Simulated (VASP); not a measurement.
Calculation: AM05 GGA, VASP's PBE PAW potentials (set 64) (plane waves; VASP 6.6.1).

The input files of a VASP run:

**POSCAR**
```
PtTe2
1
    2.0409314809    -3.5349966354     0.0000000000
    2.0409314809     3.5349966354     0.0000000000
   -0.0000000000     0.0000000000     5.1762887056
Te Pt
2 1
Direct
  0.3333330000   0.6666670000   0.2612116151
  0.6666670000   0.3333330000   0.7387883849
  0.0000000000   0.0000000000   0.0000000000
```

### KPOINTS
```
Automatic mesh
0
Gamma
9 9 6
0 0 0
```

### INCAR
```
! general
SYSTEM =PtTe2
PREC   =Accurate
ENCUT  =520
LREAL  =.FALSE.
LASPH  =.TRUE.

! electronic loop
EDIFF  =1E-7
NELM   =100
ALGO   =Normal
LMAXMIX=6

! smearing
ISMEAR =1
SIGMA  =0.1

! functional
GGA    =AM

! ions
IBRION =2
NSW    =30
ISIF   =4
EDIFFG =-0.01

! output
LWAVE  =.FALSE.
LCHARG =.FALSE.
```

POTCAR, in this order: Te Pt (PBE.64 set). Program: vasp_std.

What VASP printed:

File OSZICAR:
```
       N       E                     dE             d eps       ncg     rms          rms(c)
DAV:   1     0.107306063488E+03    0.10731E+03   -0.94284E+03  1884   0.125E+03
DAV:   2    -0.101848281338E+02   -0.11749E+03   -0.11469E+03  2364   0.216E+02
DAV:   3    -0.146756410259E+02   -0.44908E+01   -0.44393E+01  2385   0.448E+01
DAV:   4    -0.147320881925E+02   -0.56447E-01   -0.56437E-01  2446   0.539E+00
DAV:   5    -0.147328483164E+02   -0.76012E-03   -0.76012E-03  2399   0.525E-01    0.132E+01
DAV:   6    -0.144688021258E+02    0.26405E+00   -0.24302E+00  1895   0.142E+01    0.880E+00
DAV:   7    -0.143567188765E+02    0.11208E+00   -0.62954E-01  1881   0.805E+00    0.372E+00
DAV:   8    -0.143292828816E+02    0.27436E-01   -0.77785E-02  1972   0.238E+00    0.105E+00
DAV:   9    -0.143274093226E+02    0.18736E-02   -0.90123E-03  2203   0.850E-01    0.523E-01
DAV:  10    -0.143274544183E+02   -0.45096E-04   -0.14541E-03  2127   0.278E-01    0.902E-02
DAV:  11    -0.143274099214E+02    0.44497E-04   -0.29666E-04  2203   0.147E-01    0.356E-02
DAV:  12    -0.143274164988E+02   -0.65774E-05   -0.19126E-05  2028   0.309E-02    0.351E-02
DAV:  13    -0.143274181551E+02   -0.16563E-05   -0.44044E-06  2091   0.143E-02    0.850E-03
DAV:  14    -0.143274173244E+02    0.83071E-06   -0.34830E-06  2252   0.167E-02    0.244E-03
DAV:  15    -0.143274175298E+02   -0.20542E-06   -0.27665E-07  1972   0.370E-03    0.165E-03
DAV:  16    -0.143274175151E+02    0.14690E-07   -0.71505E-09  1091   0.637E-04
   1 F= -.14327418E+02 E0= -.14327333E+02  d E =-.143274E+02
       N       E                     dE             d eps       ncg     rms          rms(c)
DAV:   1    -0.143368404043E+02   -0.94229E-02   -0.45870E-01  1874   0.434E+00    0.566E-01
DAV:   2    -0.143362716595E+02    0.56874E-03   -0.13281E-02  2056   0.808E-01    0.217E-01
DAV:   3    -0.143359107072E+02    0.36095E-03   -0.59805E-04  2411   0.192E-01    0.129E-01
DAV:   4    -0.143357839512E+02    0.12676E-03   -0.37132E-04  2105   0.141E-01    0.613E-02
DAV:   5    -0.143357834610E+02    0.49026E-06   -0.50674E-05  1986   0.609E-02    0.190E-02
DAV:   6    -0.143357844324E+02   -0.97141E-06   -0.46925E-06  2189   0.173E-02    0.770E-03
DAV:   7    -0.143357846928E+02   -0.26041E-06   -0.39778E-07  2020   0.510E-03    0.775E-04
DAV:   8    -0.143357846746E+02    0.18229E-07   -0.20675E-08  1035   0.106E-03
   2 F= -.14335785E+02 E0= -.14335608E+02  d E =-.836716E-02
       N       E                     dE             d eps       ncg     rms          rms(c)
DAV:   1    -0.143414350268E+02   -0.56503E-02   -0.74888E-01  1895   0.554E+00    0.753E-01
DAV:   2    -0.143404293509E+02    0.10057E-02   -0.21727E-02  2035   0.104E+00    0.278E-01
DAV:   3    -0.143398362461E+02    0.59310E-03   -0.10052E-03  2425   0.250E-01    0.164E-01
DAV:   4    -0.143396257229E+02    0.21052E-03   -0.62357E-04  2084   0.181E-01    0.827E-02
DAV:   5    -0.143396240957E+02    0.16272E-05   -0.84746E-05  1993   0.795E-02    0.253E-02
DAV:   6    -0.143396256087E+02   -0.15129E-05   -0.79331E-06  2161   0.223E-02    0.105E-02
DAV:   7    -0.143396259584E+02   -0.34975E-06   -0.70666E-07  2084   0.686E-03    0.111E-03
DAV:   8    -0.143396259432E+02    0.15233E-07   -0.34966E-08  1077   0.136E-03
   3 F= -.14339626E+02 E0= -.14339394E+02  d E =-.122084E-01
       N       E                     dE             d eps       ncg     rms          rms(c)
DAV:   1    -0.143403226066E+02   -0.69665E-03   -0.26326E-02  1902   0.117E+00    0.137E-01
DAV:   2    -0.143399432562E+02    0.37935E-03   -0.11094E-03  2098   0.264E-01    0.819E-02
DAV:   3    -0.143398708171E+02    0.72439E-04   -0.16163E-04  2168   0.113E-01    0.348E-02
DAV:   4    -0.143398465858E+02    0.24231E-04   -0.69281E-05  2175   0.612E-02    0.258E-02
DAV:   5    -0.143398462106E+02    0.37518E-06   -0.70147E-06  1993   0.198E-02    0.443E-03
DAV:   6    -0.143398462773E+02   -0.66655E-07   -0.50237E-07  2173   0.590E-03
   4 F= -.14339846E+02 E0= -.14339627E+02  d E =-.220334E-03
       N       E                     dE             d eps       ncg     rms          rms(c)
DAV:   1    -0.143400173295E+02   -0.17112E-03   -0.77834E-03  1902   0.636E-01    0.738E-02
DAV:   2    -0.143399054696E+02    0.11186E-03   -0.32670E-04  2098   0.143E-01    0.446E-02
DAV:   3    -0.143398842281E+02    0.21241E-04   -0.47586E-05  2168   0.611E-02    0.190E-02
DAV:   4    -0.143398771055E+02    0.71226E-05   -0.20380E-05  2175   0.332E-02    0.140E-02
DAV:   5    -0.143398770173E+02    0.88234E-07   -0.20821E-06  1993   0.108E-02    0.241E-03
DAV:   6    -0.143398770453E+02   -0.27977E-07   -0.13784E-07  1231   0.322E-03
   5 F= -.14339877E+02 E0= -.14339665E+02  d E =-.251102E-03
```

**OUTCAR**
```
------------------------ aborting loop because EDIFF is reached ----------------------------------------
  FORCE on cell =-STRESS in cart. coord.  units (eV):
  Direction    XX          YY          ZZ          XY          YZ          ZX
  --------------------------------------------------------------------------------------
  Total       -0.5602514     -0.5602513     -0.5595178      0.0000000      0.0000000     -0.0000000
  in kB      -12.0178731    -12.0178709    -12.0021362      0.0000000      0.0000000     -0.0000000
  external PRESSURE =     -12.0126267 kB  Pullay stress =       0.0000000 kB
  volume of cell :       74.69
      direct lattice vectors                 reciprocal lattice vectors
     2.025971113 -3.509084577  0.000000000     0.246795227 -0.142487304  0.000000000
     2.025971113  3.509084577 -0.000000000     0.246795227  0.142487304 -0.000000000
    -0.000000000  0.000000000  5.253017358     0.000000000  0.000000000  0.190366780
  FREE ENERGIE OF THE ION-ELECTRON SYSTEM (eV)
  ---------------------------------------------------
  free  energy   TOTEN  =       -14.3398770453 eV

  energy  without entropy=      -14.3392400491  energy(sigma->0) =      -14.33966471

 reached required accuracy - stopping structural energy minimisation
```
(Selected blocks of OUTCAR.)

### CONTCAR
```
PtTe2
   1.00000000000000
     2.0259711128338269   -3.5090845766554652    0.0000000000000000
     2.0259711128338269    3.5090845766554652   -0.0000000000000000
    -0.0000000000000000    0.0000000000000000    5.2530173575355521
  Te              Pt
     2     1
Direct
     0.3333330000000032    0.6666669999999968    0.2553508750154466
     0.6666669999999968    0.3333330000000032    0.7446491249845535
     0.0000000000000000    0.0000000000000000    0.0000000000000000
```

The compound is PtTe2 in the 1T layered structure. This cell is one point of a volume scan, at 1.03 of the reference volume. Symmetry was kept, so distortions that lower it aren't found.
